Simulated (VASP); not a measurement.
Level of theory: PBEsol GGA, VASP's PBE PAW potentials (set 64) (plane waves; VASP).

A VASP calculation is set up with these files.

**KPOINTS**
```
k-points along high-symmetry lines
15
Line-mode
Reciprocal
  0.000000   0.000000   0.000000 ! GAMMA
 -0.500000  -0.500000   0.000000 ! X

 -0.500000  -0.500000   0.000000 ! X
 -0.375000  -0.375000   0.250000 ! U

 -0.375000  -0.000000   0.375000 ! K
  0.000000   0.000000   0.000000 ! GAMMA

  0.000000   0.000000   0.000000 ! GAMMA
 -0.000000   0.000000   0.500000 ! L

 -0.000000   0.000000   0.500000 ! L
 -0.500000  -0.250000   0.250000 ! W

 -0.500000  -0.250000   0.250000 ! W
 -0.500000  -0.500000   0.000000 ! X
```

POSCAR:
```
ScB
1
    0.0000000000     2.6636621135     2.6636621135
    2.6636621135    -0.0000000000     2.6636621135
    2.6636621135     2.6636621135    -0.0000000000
Sc B
1 1
Direct
  0.0000000000   0.0000000000   1.0000000000
  0.2500000000   0.2500000000   0.2500000000
```

INCAR:
```
SYSTEM = ScB
PREC = Accurate
ENCUT = 520
EDIFF = 1E-7
NELM = 100
ALGO = Normal
LREAL = .FALSE.
LASPH = .TRUE.
ISMEAR = 0
SIGMA = 0.05
GGA = PS
LMAXMIX = 4
LWAVE = .FALSE.
LCHARG = .FALSE.
LORBIT = 11
ICHARG = 11
```

POTCAR, in this order: Sc_sv B (PBE.64 set). Program: vasp_std. Read from the step before: CHGCAR.

The run wrote:

### OSZICAR
```
       N       E                     dE             d eps       ncg     rms          rms(c)
DAV:   1     0.992785990903E+02    0.99279E+02   -0.66355E+03  1980   0.125E+03
DAV:   2    -0.697820367240E+01   -0.10626E+03   -0.10420E+03  1980   0.374E+02
DAV:   3    -0.114864648052E+02   -0.45083E+01   -0.39706E+01  3192   0.775E+01
DAV:   4    -0.116305962502E+02   -0.14413E+00   -0.13883E+00  3070   0.893E+00
DAV:   5    -0.116324032128E+02   -0.18070E-02   -0.18056E-02  2678   0.915E-01
DAV:   6    -0.116324894570E+02   -0.86244E-04   -0.86234E-04  3152   0.190E-01
DAV:   7    -0.116324901272E+02   -0.67026E-06   -0.67021E-06  2732   0.144E-02
DAV:   8    -0.116324901431E+02   -0.15876E-07   -0.15694E-07  2549   0.234E-03
   1 F= -.11632490E+02 E0= -.11630806E+02  d E =-.336745E-02
```

**OUTCAR**
```
 val. band max:        2.0865289040   @ k =  -0.1875   0.0000   0.1875

 cond. band min:       2.1207733129   @ k =  -0.1071  -0.0536   0.4464



 k-point     1 :       0.0000    0.0000    0.0000
  band No.  band energies     occupation
      1     -46.2311      2.00000
      2     -24.9394      2.00000
      3     -24.9394      2.00000
      4     -24.9394      2.00000
      5      -5.0768      2.00000
      6       1.6777      2.00000
      7       1.6777      2.00000
      8       1.6777      2.00000
      9       5.1740      0.00000
     10       5.1740      0.00000
     11       8.2941      0.00000

 k-point     2 :      -0.0357   -0.0357    0.0000
  band No.  band energies     occupation
      1     -46.2309      2.00000
      2     -24.9409      2.00000
      3     -24.9400      2.00000
      4     -24.9400      2.00000
      5      -5.0533      2.00000
      6       1.6472      2.00000
      7       1.6874      2.00000
      8       1.6874      2.00000
      9       5.1448      0.00000
     10       5.1823      0.00000
     11       8.3447      0.00000

 k-point     3 :      -0.0714   -0.0714    0.0000
  band No.  band energies     occupation
      1     -46.2304      2.00000
      2     -24.9454      2.00000
      3     -24.9417      2.00000
      4     -24.9417      2.00000
      5      -4.9833      2.00000
      6       1.5597      2.00000
      7       1.7166      2.00000
      8       1.7166      2.00000
      9       5.0592      0.00000
     10       5.2071      0.00000
     11       8.4916      0.00000

 k-point     4 :      -0.1071   -0.1071    0.0000
  band No.  band energies     occupation
      1     -46.2295      2.00000
      2     -24.9526      2.00000
      3     -24.9446      2.00000
      4     -24.9446      2.00000
      5      -4.8685      2.00000
      6       1.4254      2.00000
      7       1.7655      2.00000
      8       1.7655      2.00000
      9       4.9224      0.00000
     10       5.2473      0.00000
...
```

The density is held fixed in this step, so its total energy and stress have no physical meaning. The crystal is a metal here: bands 7 and 8 are partly filled along the path, so the printed "val. band max" and "cond. band min" don't enclose a band gap. The occupations are set from the k-points of the path alone, not from a uniform mesh. The run is not spin-polarised, so a magnetic state was not tested.

The structure was generated: ScB was put into the zinc blende type (F-43m), which need not be its known phase. It was relaxed first, which changed the volume by -25 %.
